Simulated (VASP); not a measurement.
# IrS (P-6m2) in VASP: further runs, part 2 of 2

VASP 6.6.1.

## (3) Single point, PBE0(alpha)

Input file POSCAR:

```
IrS
1.0
    3.4896986500      0.0000000000      0.0000000000
   -1.7448493200      3.0221676800      0.0000000000
    0.0000000000      0.0000000000      4.3456873700
Ir S
1 1
Direct
    0.0000000000      0.0000000000      0.5000000000
    0.6666666700      0.3333333300      0.0000000000
```

Input file INCAR.step1:

```
ALGO     = Normal         # electronic algorithm
EDIFF    = 1E-5           # SCF threshold, eV
ENCUT    = 520            # plane-wave cutoff, eV
GGA      = PE             # functional
ISIF     = 2              # what is computed and relaxed
ISMEAR   = -1             # smearing method
LASPH    = True           # aspherical terms in the spheres
LCHARG   = False          # write CHGCAR
LREAL    = False          # projectors in reciprocal space
LWAVE    = True           # write WAVECAR
NELM     = 60             # most SCF steps
PREC     = Accurate       # precision mode
SIGMA    = 0.05           # smearing width, eV
```

Input file INCAR.step2:

```
AEXX     = 0.1            # exact-exchange fraction
ALGO     = Normal         # electronic algorithm
EDIFF    = 1E-6           # SCF threshold, eV
ENCUT    = 520            # plane-wave cutoff, eV
GGA      = PE             # functional
HFRCUT   = -1           
ISIF     = 2              # what is computed and relaxed
ISMEAR   = -1             # smearing method
ISTART   = 1            
LASPH    = True           # aspherical terms in the spheres
LCHARG   = False          # write CHGCAR
LHFCALC  = True           # exact exchange
LREAL    = False          # projectors in reciprocal space
LWAVE    = False          # write WAVECAR
NELM     = 60             # most SCF steps
PREC     = Accurate       # precision mode
PRECFOCK = Fast         
SIGMA    = 0.05           # smearing width, eV
```

Input file KPOINTS:

```
k-points
0
Gamma
  5 5 3
```

Potentials or basis: VASP PAW PBE potentials, release 64 (Ir, S).

The run is started by

```
$ cat potpaw_PBE.64/Ir/POTCAR potpaw_PBE.64/S/POTCAR > POTCAR
$ cp INCAR.step1 INCAR
$ mpirun -np 1 vasp_std > vasp.out
$ cp INCAR.step2 INCAR
$ mpirun -np 1 vasp_std > vasp.out
```

OUTCAR:

```text
AEXX = 0.1
   EDIFF = 1E-6
   ENCUT = 520
   GGA = PE
   ISIF = 2
   ISMEAR = -1
   ISTART = 1
   LASPH = True
   LHFCALC = True
   LREAL = False
   NELM = 60
   PREC = Accurate
   PRECFOCK = Fast

 ion  position               nearest neighbor table
   1  0.000  0.000  0.500-   2 2.96   2 2.96   2 2.96   2 2.96   2 2.96   2 2.96
   2  0.667  0.333  0.000-   1 2.96   1 2.96   1 2.96   1 2.96   1 2.96   1 2.96

  LATTYP: Found a hexagonal cell.
 ALAT       =     3.4896986500
 C/A-ratio  =     1.2452901542

  Lattice vectors:

 A1 = (   3.4896986500,   0.0000000000,   0.0000000000)
 A2 = (  -1.7448493200,   3.0221676800,   0.0000000000)
 A3 = (   0.0000000000,   0.0000000000,   4.3456873700)

Analysis of symmetry for initial positions (statically):
=====================================================================
 Subroutine PRICEL returns:
 Original cell was already a primitive cell.

 Routine SETGRP: Setting up the symmetry group for a
 hexagonal supercell.

 Subroutine GETGRP returns: Found 12 space group operations
 (whereof 12 operations were pure point group operations)
 out of a pool of 24 trial point group operations.

The static configuration has the point symmetry D_3h.

Analysis of symmetry for dynamics (positions and initial velocities):
=====================================================================
 Subroutine PRICEL returns:
 Original cell was already a primitive cell.

 Routine SETGRP: Setting up the symmetry group for a
 hexagonal supercell.

 Subroutine GETGRP returns: Found 12 space group operations
 (whereof 12 operations were pure point group operations)
 out of a pool of 24 trial point group operations.

The dynamic configuration has the point symmetry D_3h.

 Subroutine INISYM returns: Found 12 space group operations
 (whereof 12 operations are pure point group operations),
 and found     1 'primitive' translations

----------------------------------------------------------------------------------------
[... 113 lines left out ...]
   ENCUTFOCK=  -1.0 apply spherical cutoff to Coloumb kernel
   IVDW    =     0    specifies the selected vdW correction
   LEPSILON=     F    determine dielectric tensor
   LRPA    =     F    only Hartree local field effects (RPA)
 non-spin polarized calculation
  energy-cutoff  :      520.00
  volume of cell :       45.83
 maximum number of plane-waves:      1265
 NGX is ok and might be reduce to    28
  NGX = 16; NGY = 16; NGZ = 20

 number of electron      14.9999997 magnetization

 Free energy of the ion-electron system (eV)
  ---------------------------------------------------
  ext. energy  EPLUGINS =         0.00000000
  ---------------------------------------------------
  free energy    TOTEN  =       -10.72717365 eV

  energy without entropy =      -10.71258260  energy(sigma->0) =      -10.71987813

 E-fermi :   3.4403     XC(G=0):  -9.4349

 val. band max:        3.4088862572   @ k =   0.4000   0.0000   0.3333
 cond. band min:       3.6403870912   @ k =   0.4000   0.0000   0.0000
 fundamental gap:      0.2315008339
 Fermi energy:         3.4403392352

 k-point     1 :       0.0000    0.0000    0.0000
  band No.  band energies     occupation
      1     -10.5234      2.00000
      2       0.1130      2.00000
      3       0.1254      2.00000
      4       1.2727      2.00000
      5       1.2727      2.00000
      6       2.5533      2.00000
      7       2.5533      2.00000
      8       3.6533      0.02785
      9       4.1089      0.00000
     10       4.1089      0.00000
     11      11.9528      0.00000
[... 113 lines left out ...]
 k-point    10 :       0.4000    0.2000    0.3333
  band No.  band energies     occupation
      1      -9.2798      2.00000
      2      -1.2234      2.00000
      3      -0.5416      2.00000
      4       0.0341      2.00000
      5       1.6685      2.00000
      6       2.5614      2.00000
      7       2.8503      1.99998
      8       3.9474      0.00008
      9       4.3724      0.00000
     10       6.0406      0.00000
     11       9.0372      0.00000

------------------------ aborting loop because EDIFF is reached ----------------------------------------

  FORCE on cell =-STRESS in cart. coord.  units (eV):
  Direction    XX          YY          ZZ          XY          YZ          ZX
  --------------------------------------------------------------------------------------
  -------------------------------------------------------------------------------------
  Total       -7.2203459     -7.2203459    -11.1935464     -0.0000000      0.0000000      0.0000000
  in kB     -252.4082956   -252.4082952   -391.3031332     -0.0000004      0.0000000      0.0000000
  external PRESSURE =    -298.7065747 kB  Pullay stress =       0.0000000 kB

 VOLUME and BASIS-vectors are now :
 -----------------------------------------------------------------------------
  energy-cutoff  :      520.00
  volume of cell :       45.83
      direct lattice vectors                 reciprocal lattice vectors
     3.489698650  0.000000000  0.000000000     0.286557695  0.165444162  0.000000000
    -1.744849320  3.022167680  0.000000000     0.000000000  0.330888325  0.000000000
     0.000000000  0.000000000  4.345687370     0.000000000  0.000000000  0.230113194

 POSITION                                       TOTAL-FORCE (eV/Angst)
 -----------------------------------------------------------------------------------
      0.00000      0.00000      2.17284         0.000000     -0.000000      0.000000
      1.74485      1.00739      0.00000        -0.000000      0.000000      0.000000
 -----------------------------------------------------------------------------------
    total drift:                               -0.000014      0.000025     -0.000000

  FREE ENERGIE OF THE ION-ELECTRON SYSTEM (eV)
  ---------------------------------------------------
  free  energy   TOTEN  =       -10.7271736543 eV

  energy  without entropy=      -10.7125826031  energy(sigma->0) =      -10.71987813
```

OUTCAR.step1:

```text
EDIFF = 1E-5
   ENCUT = 520
   GGA = PE
   ISIF = 2
   ISMEAR = -1
[... 346 lines left out ...]
 -----------------------------------------------------------------------------------
      0.00000      0.00000      2.17284         0.000000     -0.000000      0.000000
      1.74485      1.00739      0.00000        -0.000000      0.000000      0.000000
 -----------------------------------------------------------------------------------
    total drift:                               -0.000010      0.000005      0.000000

  FREE ENERGIE OF THE ION-ELECTRON SYSTEM (eV)
  ---------------------------------------------------
  free  energy   TOTEN  =        -9.5831478973 eV

  energy  without entropy=       -9.5526334103  energy(sigma->0) =       -9.56789065
```

OSZICAR.step1:

```text
N       E                     dE             d eps       ncg     rms          rms(c)
DAV:   1     0.930944806281E+02    0.93094E+02   -0.61758E+03   220   0.115E+03
DAV:   2    -0.237458623797E+01   -0.95469E+02   -0.88607E+02   226   0.273E+02
DAV:   3    -0.988277741458E+01   -0.75082E+01   -0.67765E+01   262   0.730E+01
DAV:   4    -0.101415712986E+02   -0.25879E+00   -0.25647E+00   266   0.158E+01
DAV:   5    -0.101479654461E+02   -0.63941E-02   -0.63882E-02   273   0.216E+00    0.877E+00
DAV:   6    -0.103924745932E+02   -0.24451E+00   -0.72090E+00   291   0.275E+01    0.896E+00
DAV:   7    -0.958715163355E+01    0.80532E+00   -0.37230E+00   298   0.177E+01    0.278E+00
DAV:   8    -0.958286137668E+01    0.42903E-02   -0.19404E-01   238   0.420E+00    0.136E+00
DAV:   9    -0.958347232608E+01   -0.61095E-03   -0.33479E-03   301   0.512E-01    0.857E-01
DAV:  10    -0.958315597208E+01    0.31635E-03   -0.35656E-03   238   0.706E-01    0.144E-01
DAV:  11    -0.958314789730E+01    0.80748E-05   -0.60740E-05   253   0.918E-02
   1 F= -.95831479E+01 E0= -.95678907E+01  d E =-.305145E-01
```

Run time: 76 s. Hardware: 1 thread of Intel Xeon 6975P-C (Granite Rapids), shared host; peak memory 0.17 GiB.

Results:

```
Free energy            : -10.7272 eV
Pressure               : -29.9 GPa
Band gap on the k mesh : none (metal or under the smearing width)
```

Stress tensor (GPa, compression positive):
```
-25.24   0.00   0.00
  0.00 -25.24   0.00
  0.00   0.00 -39.13
```

Caveat: the k mesh is coarse (spacing up to 0.48 Å⁻¹), so the values aren't converged, least of all with exact exchange; the pressure on the cell as given is tens of GPa; the PAW data sets were made with another functional, which shifts forces and pressure a little. The run has no spin-orbit coupling, so splittings on Ir are missing.

## (4) Single point, PBE0(alpha)

POSCAR is that of step 3.

INCAR.step1 is that of step 3.

Changes to INCAR.step2 since step 3:

```diff
@@ -1,2 +1,2 @@
-AEXX     = 0.1            # exact-exchange fraction
+AEXX     = 0.15           # exact-exchange fraction
 ALGO     = Normal         # electronic algorithm
```

KPOINTS is that of step 3.

Potentials or basis: VASP PAW PBE potentials, release 64 (Ir, S).

The run is started by

```
$ cat potpaw_PBE.64/Ir/POTCAR potpaw_PBE.64/S/POTCAR > POTCAR
$ cp INCAR.step1 INCAR
$ mpirun -np 1 vasp_std > vasp.out
$ cp INCAR.step2 INCAR
$ mpirun -np 1 vasp_std > vasp.out
```

OUTCAR:

```text
AEXX = 0.15
   EDIFF = 1E-6
   ENCUT = 520
   GGA = PE
   ISIF = 2
   ISMEAR = -1
   ISTART = 1
   LASPH = True
   LHFCALC = True
   LREAL = False
   NELM = 60
   PREC = Accurate
   PRECFOCK = Fast

 ion  position               nearest neighbor table
   1  0.000  0.000  0.500-   2 2.96   2 2.96   2 2.96   2 2.96   2 2.96   2 2.96
   2  0.667  0.333  0.000-   1 2.96   1 2.96   1 2.96   1 2.96   1 2.96   1 2.96

  LATTYP: Found a hexagonal cell.
 ALAT       =     3.4896986500
 C/A-ratio  =     1.2452901542

  Lattice vectors:

 A1 = (   3.4896986500,   0.0000000000,   0.0000000000)
 A2 = (  -1.7448493200,   3.0221676800,   0.0000000000)
 A3 = (   0.0000000000,   0.0000000000,   4.3456873700)

Analysis of symmetry for initial positions (statically):
=====================================================================
 Subroutine PRICEL returns:
 Original cell was already a primitive cell.

 Routine SETGRP: Setting up the symmetry group for a
 hexagonal supercell.

 Subroutine GETGRP returns: Found 12 space group operations
 (whereof 12 operations were pure point group operations)
 out of a pool of 24 trial point group operations.

The static configuration has the point symmetry D_3h.

[... 166 lines left out ...]
      4       1.0252      2.00000
      5       1.0252      2.00000
      6       2.3692      2.00000
      7       2.3692      2.00000
      8       3.7176      0.00141
      9       4.1359      0.00000
     10       4.1359      0.00000
     11      12.1082      0.00000
[... 113 lines left out ...]
 k-point    10 :       0.4000    0.2000    0.3333
  band No.  band energies     occupation
      1      -9.7339      2.00000
      2      -1.5031      2.00000
      3      -0.7976      2.00000
      4      -0.2137      2.00000
      5       1.4464      2.00000
      6       2.3719      2.00000
      7       2.6534      2.00000
      8       3.9716      0.00001
      9       4.4082      0.00000
     10       6.2051      0.00000
     11       9.1995      0.00000

------------------------ aborting loop because EDIFF is reached ----------------------------------------

  FORCE on cell =-STRESS in cart. coord.  units (eV):
  Direction    XX          YY          ZZ          XY          YZ          ZX
  --------------------------------------------------------------------------------------
  -------------------------------------------------------------------------------------
  Total       -7.4036065     -7.4036064    -11.6990650     -0.0000000      0.0000000      0.0000000
  in kB     -258.8147037   -258.8147033   -408.9750130     -0.0000004      0.0000000      0.0000000
  external PRESSURE =    -308.8681400 kB  Pullay stress =       0.0000000 kB

 VOLUME and BASIS-vectors are now :
 -----------------------------------------------------------------------------
  energy-cutoff  :      520.00
  volume of cell :       45.83
      direct lattice vectors                 reciprocal lattice vectors
     3.489698650  0.000000000  0.000000000     0.286557695  0.165444162  0.000000000
    -1.744849320  3.022167680  0.000000000     0.000000000  0.330888325  0.000000000
     0.000000000  0.000000000  4.345687370     0.000000000  0.000000000  0.230113194

 POSITION                                       TOTAL-FORCE (eV/Angst)
 -----------------------------------------------------------------------------------
      0.00000      0.00000      2.17284        -0.000000     -0.000000      0.000000
      1.74485      1.00739      0.00000         0.000000      0.000000      0.000000
 -----------------------------------------------------------------------------------
    total drift:                               -0.000009      0.000017      0.000000

  FREE ENERGIE OF THE ION-ELECTRON SYSTEM (eV)
  ---------------------------------------------------
  free  energy   TOTEN  =       -11.3109871911 eV

  energy  without entropy=      -11.2986317423  energy(sigma->0) =      -11.30480947
```

OSZICAR.step1:

```text
N       E                     dE             d eps       ncg     rms          rms(c)
DAV:   1     0.930944806281E+02    0.93094E+02   -0.61758E+03   220   0.115E+03
DAV:   2    -0.237458623797E+01   -0.95469E+02   -0.88607E+02   226   0.273E+02
DAV:   3    -0.988277741458E+01   -0.75082E+01   -0.67765E+01   262   0.730E+01
DAV:   4    -0.101415712986E+02   -0.25879E+00   -0.25647E+00   266   0.158E+01
DAV:   5    -0.101479654461E+02   -0.63941E-02   -0.63882E-02   273   0.216E+00    0.877E+00
DAV:   6    -0.103924745932E+02   -0.24451E+00   -0.72090E+00   291   0.275E+01    0.896E+00
DAV:   7    -0.958715163355E+01    0.80532E+00   -0.37230E+00   298   0.177E+01    0.278E+00
DAV:   8    -0.958286137668E+01    0.42903E-02   -0.19404E-01   238   0.420E+00    0.136E+00
DAV:   9    -0.958347232608E+01   -0.61095E-03   -0.33479E-03   301   0.512E-01    0.857E-01
DAV:  10    -0.958315597208E+01    0.31635E-03   -0.35656E-03   238   0.706E-01    0.144E-01
DAV:  11    -0.958314789730E+01    0.80748E-05   -0.60740E-05   253   0.918E-02
   1 F= -.95831479E+01 E0= -.95678907E+01  d E =-.305145E-01
```

It took 89 s on 1 thread of Intel Xeon 6975P-C (Granite Rapids), shared host; peak memory 0.17 GiB.

Results:

- Free energy: -11.3110 eV
- Pressure: -30.9 GPa
- Band gap on the k mesh: none (metal or under the smearing width)

Stress tensor (GPa, compression positive):
```
-25.88   0.00   0.00
  0.00 -25.88   0.00
  0.00   0.00 -40.90
```

Caveat: the k mesh is coarse (spacing up to 0.48 Å⁻¹), so the values aren't converged, least of all with exact exchange; the pressure on the cell as given is tens of GPa; the PAW data sets were made with another functional, which shifts forces and pressure a little.

## (5) Summary

```tsv
share of exact exchange	gap on the mesh (eV)	pressure (GPa)
0.05	none	-28.6
0.1	none	-29.9
0.15	none	-30.9
```

Alike in all rows: task single point; level PBE0(alpha); potentials or basis VASP PAW PBE potentials, release 64 (Ir, S); no spin polarisation; cell as given; k mesh 5 × 5 × 3; cutoff (eV) 520; smearing fermi-dirac 0.05 eV; the mesh is coarse, so values aren't converged.

Caveats: all runs use coarse meshes; the pressure on the cell as given is tens of GPa; the PAW data sets were made with another functional, which shifts forces and pressure a little.

Total energies depend on the potentials used, so only differences within one code and one set of settings carry meaning.
